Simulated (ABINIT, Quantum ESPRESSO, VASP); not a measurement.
# Code comparison for LaNi2B2C (I4/mmm, 6 atoms in the cell)

Self-consistent single point.

```
CELL_PARAMETERS angstrom
      1.88921    -1.88921     4.90920
      1.88921     1.88921     4.90920
     -1.88921    -1.88921     4.90920
ATOMIC_POSITIONS crystal
  La 0.00000 0.00000 0.00000
  Ni 0.50000 0.25000 0.75000
  Ni 0.50000 0.75000 0.25000
  B  0.00000 0.34813 0.34813
  B  0.00000 0.65187 0.65187
  C  0.00000 0.50000 0.50000
```

All programs got the same cell, k-point mesh and kind of occupations (in Quantum ESPRESSO's words: occupations = smearing; smearing = fd; degauss = 0.0073499 Ry; K_POINTS = automatic 8 8 8 0 0 0); potentials, basis and cutoffs are each program's usual ones.

| code | model | pressure (GPa) | largest force (eV/Å) | cutoff |
|---|---|---|---|---|
| Quantum ESPRESSO | LDA (PZ), GBRV 1.5 ultrasoft (LDA) pseudopotentials | -8.38 | 0.055 | 50 Ry |
| ABINIT | LDA (PW92), PAW (JTH v2.0 LDA PAW) | -12.52 | 0.030 | 60 Ry |
| VASP | LDA (PZ), VASP's LDA PAW potentials (set 64) | -9.08 | 0.046 | 400 eV |

The spread over the programs that give each value: pressure within 4.14 GPa; largest force within 0.025 eV/Å.

The starting cell comes from a database of computed structures (which also holds hypothetical and non-ambient phases and stackings), without a prior relaxation at this level. On Quantum ESPRESSO's run: Spin polarisation is off. In the base run, with a pressure of about -8 GPa the cell is away from its equilibrium volume at this level.

Q: Why do the programs differ, and what cannot be compared?

A: Differences of this kind can come from the potentials, where these differ, and from what each basis and cutoff leave unconverged. The valence holds different numbers of electrons (Quantum ESPRESSO 57, ABINIT 57, VASP 41). The zero of total energies and Fermi levels follows the potentials and each program's conventions, so they are not compared here. The same LDA comes in different parametrisations, which differ slightly. In the pressure, ABINIT (by 3.44) lies more than 1 GPa from the median of the plane-wave programs.

VASP's run is marked for a possible Pulay error in its stress at this cutoff; no cutoff test was made.

Left out of this page: unnamed code, GPAW, Elk and FLEUR (not drawn, or without a comparable value).
